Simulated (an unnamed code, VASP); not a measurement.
## Cross-check of Ti4O (O/Ti(0001)) between VASP and the unnamed code

One calculation is typed for both programs; each brings its own data sets. How far apart do they land? Of the first pair: The structure shown is the start of the unnamed-code relaxation below; VASP solves that cell, so the two are compared at the walk's first step.

Calculated with the unnamed code; plane waves, with VASP 6.6.1 beside it; PBE.

## 1. Set-up

The cell holds 5 atoms: 4 Ti and 1 O. Its edges and angles: a = 2.950 Å, b = 2.950 Å, c = 26.508 Å, α = 90.0°, β = 90.0°, γ = 60.0°. Vacuum lies along c.

## 2. The unnamed code: relaxation, PBE

The unnamed code runs on its default PAW (the set named soft_2) files.

The two programs are compared at the cell with which this relaxation starts, whose forces are those of its first step.

Contents of input.yaml:

```yaml
crystal:
  lattice:
    - [2.95, 0.0, 0.0]
    - [1.475, 2.5547749412, 0.0]
    - [0.0, 0.0, 26.5080426807]
  atoms:
    - { symbol: Ti, position: [0.6666666667, 0.6666666667, 0.3395195982] }
    - { symbol: Ti, position: [0.0, 0.0, 0.4278814598] }
    - { symbol: Ti, position: [0.6666666667, 0.6666666667, 0.5188087298] }
    - { symbol: Ti, position: [0.0, 0.0, 0.600620688] }
    - { symbol: O, position: [0.3333333333, 0.3333333333, 0.6604804018] }
kpoints:
  mp_grid: { grid: [12, 12, 1] }
hamiltonian:
  xc: pbe
scf:
  occupations: { method: fermi_dirac, width: 0.1 }
  convergence: { dr2_threshold: 1.0e-08 }
efield:
  axis: 3
  dipole_correction: true
  ramp_position: 0.97
  ramp_width: 0.06
relax:
  f_tol: 0.02
  max_steps: 60
  constraints: [{ sites: [0, 1] }]
output:
  write_potential: true
  write_density: true
  volumetric_format: npy
```

Run with:

```sh
> dft run input.yaml --threads 4 --pin off --max-ram 16384MiB --backend cpu --events-out ev --progress --plain --runs-dir out
```

Numbers of over 12 decimals in the logs are rounded to 6 here.

Log:

```text
Engine: dft, aarch64-unknown-linux-gnu
Pseudopotentials: kind: paw
Pseudopotential: Ti, paw, valence charge 12, recommended cutoff 420 eV (normal), Ti.paw
Pseudopotential: O, paw, valence charge 6, recommended cutoff 420 eV (normal), O.paw
Functional definition: PBE
  parameter kappa = 0.804
  parameter beta = 0.066725
  exchange = pbe_x(kappa = kappa, mu = beta*pi^2/3)
  correlation = pbe_c(beta = beta)
Crystal: 5 atoms, lattice volume = 199.780 Å³
Basis set: ecut = 420 eV, 3833 PW (Γ), exchange–correlation on 40×40×360 points (8 copies of the dense FFT grid, shifted against one another)
Bands: 33, of which v1, the nominal top of the filled ones, is band 27 counted from 1 (26 counted from 0)
Symmetry: 6 space group operations
Space group: P3m1 (ITA 156), of the structure as read, at distance tolerance 5.8e-5 Å
k-points: 19 of 144 (time reversal used)
Non-local potential: Ti, projectors of the file, l = 0: 3, l = 1: 2, l = 2: 3, l = 3: 1
Non-local potential: O, projectors of the file, l = 0: 2, l = 1: 2, l = 2: 1
PAW form: soft (Blöchl's): semilocal exchange-correlation on the pseudo side does not see the compensation charge
PAW one-centre angular grid: Ti, 590 points (default); XC on 64 Gauss nodes
PAW one-centre angular grid: O, 110 points (default); XC on 64 Gauss nodes
Initial density: superposition of atomic densities (neutral atoms: chi_scale 0, normalization atom), corrected by the library's trained network
Initial wavefunctions: pseudopotential atomic-orbital guess
Functional: x = pbe(κ = 0.804, μ = 0.219515), c = pbe(β = 0.066725)
SCF iter   1: F=—  HF=-10564.409682 eV  |F-HF|=—  |Δ(HF+E_count)|=         —  Δρ=1.69e-2  dr2=1.02e1  ethr=1.77e-3  p=-0.181 e·Å  D=-1.64e-1 V/Å  ΔV_dip=4.34 eV  dr2_dipole=4.73e0  V_vac-E_F(+/−)=8.52/4.18 eV  ⟨swp⟩=8.4  Hψ=3054  notcnv=0
efield: sawtooth ramp at fractional position 0.9700 (set: `efield.ramp_position`, or a place that a band, a saddle search or an elastic batch's reference lends), width 0.0600; the density the first Hamiltonian is built on has a dipole p = -0.181 e·Å; the dipole correction subtracts the counter field D = -1.64e-1 V/Å, which shifts the + side's vacuum level by +4.34 eV against the − side's; the planar-averaged density in the ramp window peaks in size at 3.5e-5 e/Å³
preconditioner: auto → LDOS  [metal: Δε(μ)=0.059 eV  Ē_g=3.794 eV  σ=0.100 eV  W_gap=0.15  n_scr=18 (ndim 8)  ℏωp=12.3 eV  f_vac=0.555  D(μ)=5.77/eV (n_scr^D=18)  β→1.0]
SCF iter   2: F=—  HF=-10564.366898 eV  |F-HF|=—  |Δ(HF+E_count)|=   4.28e-2  Δρ=2.05e-2  dr2=9.01e0  ethr=1.77e-3  p=-0.210 e·Å  D=-1.90e-1 V/Å  ΔV_dip=5.05 eV  dr2_dipole=4.25e0  V_vac-E_F(+/−)=9.34/4.29 eV  ⟨swp⟩=2.7  Hψ=913  notcnv=0
SCF iter   3: F=—  HF=-10564.281721 eV  |F-HF|=—  |Δ(HF+E_count)|=   8.52e-2  Δρ=1.97e-3  dr2=6.94e-2  ethr=1.77e-3  p=-0.196 e·Å  D=-1.77e-1 V/Å  ΔV_dip=4.70 eV  dr2_dipole=2.60e-2  V_vac-E_F(+/−)=9.04/4.34 eV  ⟨swp⟩=2.0  Hψ=752  notcnv=0
SCF iter   4: F=—  HF=-10564.282516 eV  |F-HF|=—  |Δ(HF+E_count)|=   7.95e-4  Δρ=1.15e-3  dr2=9.82e-3  ethr=1.28e-4  p=-0.196 e·Å  D=-1.78e-1 V/Å  ΔV_dip=4.72 eV  dr2_dipole=4.16e-3  V_vac-E_F(+/−)=9.09/4.38 eV  ⟨swp⟩=1.9  Hψ=917  notcnv=0
SCF iter   5: F=—  HF=-10564.282198 eV  |F-HF|=—  |Δ(HF+E_count)|=   3.18e-4  Δρ=5.26e-4  dr2=7.11e-3  ethr=1.82e-5  p=-0.196 e·Å  D=-1.78e-1 V/Å  ΔV_dip=4.71 eV  dr2_dipole=3.66e-3  V_vac-E_F(+/−)=9.10/4.39 eV  ⟨swp⟩=2.0  Hψ=757  notcnv=0
SCF iter   6: F=—  HF=-10564.282170 eV  |F-HF|=—  |Δ(HF+E_count)|=   2.88e-5  Δρ=1.65e-4  dr2=2.42e-4  ethr=1.32e-5  p=-0.195 e·Å  D=-1.77e-1 V/Å  ΔV_dip=4.69 eV  dr2_dipole=1.01e-4  V_vac-E_F(+/−)=9.09/4.40 eV  ⟨swp⟩=1.2  Hψ=643  notcnv=0
SCF iter   7: F=—  HF=-10564.282175 eV  |F-HF|=—  |Δ(HF+E_count)|=   4.94e-6  Δρ=4.49e-5  dr2=4.02e-5  ethr=4.48e-7  p=-0.195 e·Å  D=-1.77e-1 V/Å  ΔV_dip=4.69 eV  dr2_dipole=2.11e-5  V_vac-E_F(+/−)=9.09/4.41 eV  ⟨swp⟩=2.1  Hψ=793  notcnv=0
SCF iter   8: F=—  HF=-10564.282211 eV  |F-HF|=—  |Δ(HF+E_count)|=   3.59e-5  Δρ=1.66e-5  dr2=3.32e-6  ethr=7.44e-8  p=-0.195 e·Å  D=-1.77e-1 V/Å  ΔV_dip=4.68 eV  dr2_dipole=1.13e-6  V_vac-E_F(+/−)=9.09/4.41 eV  ⟨swp⟩=1.8  Hψ=741  notcnv=0
SCF iter   9: F=—  HF=-10564.282242 eV  |F-HF|=—  |Δ(HF+E_count)|=   3.10e-5  Δρ=5.13e-6  dr2=2.49e-7  ethr=6.15e-9  p=-0.195 e·Å  D=-1.77e-1 V/Å  ΔV_dip=4.68 eV  dr2_dipole=9.59e-8  V_vac-E_F(+/−)=9.09/4.41 eV  ⟨swp⟩=2.2  Hψ=810  notcnv=0
SCF iter  10: F=—  HF=-10564.282242 eV  |F-HF|=—  |Δ(HF+E_count)|=   5.10e-8  Δρ=1.50e-6  dr2=1.03e-8  ethr=4.61e-10  p=-0.195 e·Å  D=-1.77e-1 V/Å  ΔV_dip=4.68 eV  dr2_dipole=3.81e-9  V_vac-E_F(+/−)=9.09/4.41 eV  ⟨swp⟩=2.3  Hψ=904  notcnv=0
[...]
SCF iter   6: F=—  HF=-10567.151409 eV  |F-HF|=—  |Δ(HF+E_count)|=   3.74e-5  Δρ=1.11e-5  dr2=2.57e-7  ethr=1.44e-8  p=-0.025 e·Å  D=-2.25e-2 V/Å  ΔV_dip=0.60 eV  dr2_dipole=4.04e-8  V_vac-E_F(+/−)=5.02/4.43 eV  ⟨swp⟩=2.1  Hψ=805  notcnv=0
SCF iter   7: F=—  HF=-10567.151410 eV  |F-HF|=—  |Δ(HF+E_count)|=   4.60e-7  Δρ=3.27e-6  dr2=4.31e-8  ethr=4.76e-10  p=-0.025 e·Å  D=-2.25e-2 V/Å  ΔV_dip=0.60 eV  dr2_dipole=7.09e-9  V_vac-E_F(+/−)=5.02/4.43 eV  ⟨swp⟩=2.5  Hψ=1175  notcnv=0
SCF iter   8: F=-10567.151410 eV  HF=-10567.151410 eV  |F-HF|=9.62e-9  |Δ(HF+E_count)|=   6.11e-8  Δρ=1.38e-6  dr2=4.94e-9  ethr=1.85e-11  p=-0.025 e·Å  D=-2.25e-2 V/Å  ΔV_dip=0.60 eV  dr2_dipole=4.83e-11  V_vac-E_F(+/−)=5.02/4.43 eV  ⟨swp⟩=10.6  Hψ=4423  notcnv=0
SCF 5 converged in 8 iterations: F = -10567.151410 eV  dr2 = 4.94e-9
relax step   5: F+E_penalty+E_count = -10567.15140964 eV  Δ(F+E_penalty+E_count) = -7.976e-3 eV  max|allowed force component| = 4.506e-2 eV/Å  Δτ_max = 0.0738 Å  (8 SCF iters, accepted)
SCF iter   1: F=—  HF=-10567.151444 eV  |F-HF|=—  |Δ(HF+E_count)|=         —  Δρ=2.72e-4  dr2=1.20e-3  ethr=2.21e-5  p=-0.025 e·Å  D=-2.25e-2 V/Å  ΔV_dip=0.60 eV  dr2_dipole=1.95e-4  V_vac-E_F(+/−)=5.02/4.43 eV  ⟨swp⟩=1.4  Hψ=938  notcnv=0
efield: sawtooth ramp at fractional position 0.9700 (set: `efield.ramp_position`, or a place that a band, a saddle search or an elastic batch's reference lends), width 0.0600; the density the first Hamiltonian is built on has a dipole p = -0.025 e·Å; the dipole correction subtracts the counter field D = -2.25e-2 V/Å, which shifts the + side's vacuum level by +0.60 eV against the − side's; the planar-averaged density in the ramp window peaks in size at 3.0e-6 e/Å³
preconditioner: auto → LDOS  [metal: Δε(μ)=0.038 eV  Ē_g=3.455 eV  σ=0.100 eV  W_gap=0.09  n_scr=18 (ndim 8)  ℏωp=11.7 eV  f_vac=0.568  D(μ)=7.56/eV (n_scr^D=64)  β→1.0]
SCF iter   2: F=—  HF=-10567.151400 eV  |F-HF|=—  |Δ(HF+E_count)|=   4.41e-5  Δρ=1.06e-4  dr2=2.57e-5  ethr=2.23e-6  p=-0.024 e·Å  D=-2.15e-2 V/Å  ΔV_dip=0.57 eV  dr2_dipole=2.17e-6  V_vac-E_F(+/−)=5.00/4.43 eV  ⟨swp⟩=2.0  Hψ=843  notcnv=0
SCF iter   3: F=—  HF=-10567.151469 eV  |F-HF|=—  |Δ(HF+E_count)|=   6.93e-5  Δρ=4.96e-5  dr2=1.16e-5  ethr=4.76e-8  p=-0.024 e·Å  D=-2.19e-2 V/Å  ΔV_dip=0.58 eV  dr2_dipole=1.22e-6  V_vac-E_F(+/−)=5.01/4.43 eV  ⟨swp⟩=2.5  Hψ=1118  notcnv=0
SCF iter   4: F=—  HF=-10567.151457 eV  |F-HF|=—  |Δ(HF+E_count)|=   1.20e-5  Δρ=1.63e-5  dr2=2.96e-6  ethr=2.15e-8  p=-0.024 e·Å  D=-2.19e-2 V/Å  ΔV_dip=0.58 eV  dr2_dipole=6.30e-7  V_vac-E_F(+/−)=5.01/4.43 eV  ⟨swp⟩=2.2  Hψ=940  notcnv=0
SCF iter   5: F=—  HF=-10567.151499 eV  |F-HF|=—  |Δ(HF+E_count)|=   4.23e-5  Δρ=2.95e-6  dr2=8.84e-8  ethr=5.48e-9  p=-0.024 e·Å  D=-2.18e-2 V/Å  ΔV_dip=0.58 eV  dr2_dipole=2.43e-8  V_vac-E_F(+/−)=5.01/4.43 eV  ⟨swp⟩=1.9  Hψ=797  notcnv=0
SCF iter   6: F=-10567.151499 eV  HF=-10567.151499 eV  |F-HF|=1.21e-8  |Δ(HF+E_count)|=   5.01e-8  Δρ=1.12e-6  dr2=5.20e-9  ethr=1.85e-11  p=-0.024 e·Å  D=-2.18e-2 V/Å  ΔV_dip=0.58 eV  dr2_dipole=3.36e-10  V_vac-E_F(+/−)=5.01/4.43 eV  ⟨swp⟩=10.4  Hψ=4281  notcnv=0
SCF 6 converged in 6 iterations: F = -10567.151499 eV  dr2 = 5.20e-9
relax step   6: F+E_penalty+E_count = -10567.15149937 eV  Δ(F+E_penalty+E_count) = -8.973e-5 eV  max|allowed force component| = 6.141e-4 eV/Å  Δτ_max = 0.0035 Å  (6 SCF iters, accepted)
NSCF: frozen V_eff on 19 k-points
the band table was solved once a step of the walk had ended and its energy, with any forces and stress, was formed, with the checks that follow a solve (3067 applications of the Hamiltonian). They found nothing against the state; the energy, forces and stress were not computed again (output.eigenvalues in the input reference)
WARN: The output density's exchange-correlation potential varies sharply where the density is thin. Do not read a vacuum level from v_tot or v_xc, or from such a field of the output density. On a cell that repeats whose density bears no net charge and no dipole along the vacuum's axis use v_es (v_loc + v_h of the components); under efield.dipole_correction with no amplitude use v_es + v_field, which holds any externa [...]
SCF converged after 6 iterations
Free energy (F): -10567.151499 eV
Harris-Foulkes:  -10567.151499 eV  (|F-HF|=1.21e-8)
Internal energy: -10566.910971 eV  (E = F + TS)
E sigma→0 (E₀):  -10567.031235 eV
Entropy (-TS):   -0.240528 eV (-48.106 meV/atom)
Fermi energy:    2.091239 eV
Dipole field:    D = -0.021873 V/Å  (p = -0.024149 e·Å, saw-weighted, corrected)
Work function:   Φ+ = 5.0060 eV   Φ− = 4.4261 eV
Levels:          The Fermi level and band energies are counted from a zero that moves with the ramp; work functions are not
--- Per-component energies (eV) ---
  E_band       = -1228.882313
  E_kinetic    = 1263.435235
  E_local      = -63375.564017  (includes V_loc(G=0)·N_el)
  E_nonlocal   = 79.221867
  E_hartree    = 31051.278777
  E_xc         = -462.482203
  E_vxc        = -580.297999  (∫ρ·V_xc dr)
  E_paw        = -4347.729567  (= ΣΔE_a)
  E_vpaw       = -717.985767  (= ΣTr[D̂ρ^β])
  E_aug_tail   = 0.002946  (compensation charges beyond the density's cutoff)
  E_efield     = 0.000264  (sawtooth field / dipole correction)
  E_vefield    = -0.253750  (∫n·V_field dr)
  E_ewald      = 25224.925727
  E_smearing   = -0.240528  (= −TS)
  E_closure    = 0.000000  (closes the sum)
  Σ components = -10567.151499   (vs F -10567.151499, Δ=0.00e0)
--- Forces (eV/Å), atoms counted from 1 ---
  atom   1  Ti     0.00000000     0.00000000     0.49495113
  atom   2  Ti     0.00000000    -0.00000000    -0.49532627
  atom   3  Ti     0.00000000     0.00000000     0.00061410
  atom   4  Ti     0.00000000     0.00000000    -0.00006625
  atom   5  O      0.00000000    -0.00000000    -0.00018632
  max |Σ_I F_I| component: 1.36e-5 eV/Å
--- Band table (eV; the first three rows and the last of 19) ---
  k-point 0: bands = [... 23 lower, 1.1137, 2.0530, 2.5526, 2.7823, 2.8557, 2.8557, 2.8917, 2.8917, ... 2 higher]
  k-point 1: bands = [... 23 lower, 1.1569, 2.0625, 2.3189, 2.6268, 2.7994, 2.8664, 2.9650, 2.9944, ... 2 higher]
  k-point 2: bands = [... 23 lower, 1.1703, 1.8590, 2.0470, 2.2832, 2.5400, 2.8196, 2.9676, 3.1695, ... 2 higher]
  k-point 18: bands = [... 23 lower, 0.9108, 1.3442, 1.3762, 1.5929, 1.8192, 2.0682, 2.2117, 2.4042, ... 2 higher]
--- Relaxed structure (6 steps of the walk, 6 accepted, 0 SCFs on fresh bases) ---
  F+E_penalty+E_count = -10567.15149937 eV   max|allowed force component| = 6.141e-4 eV/Å
  atoms:
    - { symbol: Ti, position: [0.666667, 0.666667, 0.3395195982] }
    - { symbol: Ti, position: [-1.850371707762447e-17, -1.850371707762447e-17, 0.4278814598] }
    - { symbol: Ti, position: [0.666667, 0.666667, 0.515558] }
    - { symbol: Ti, position: [-2.020594904791614e-17, -1.5099253137041136e-17, 0.609487] }
    - { symbol: O, position: [0.333333, 0.333333, 0.642014] }
```

Wall time 15 s (4 threads of Arm Neoverse V2, shared host); peak memory 0.5 GiB.

(Continued in part 2 of 3.)

[Lines on the potential files, build, host, timing and source positions are cut from VASP's logs without a mark.]

[Logs are printed without paths, hosts, clocks, repeated set-up lines and the standing remarks that a program may print on its own settings, such as how far it seeks lower states.]

[Hosts, paths, dates, database ids (printed as entryN), source tags and the programs' standing remarks are cut or masked in the printed files.]

[VASP runs that did not converge can be left out without a line of their own.]
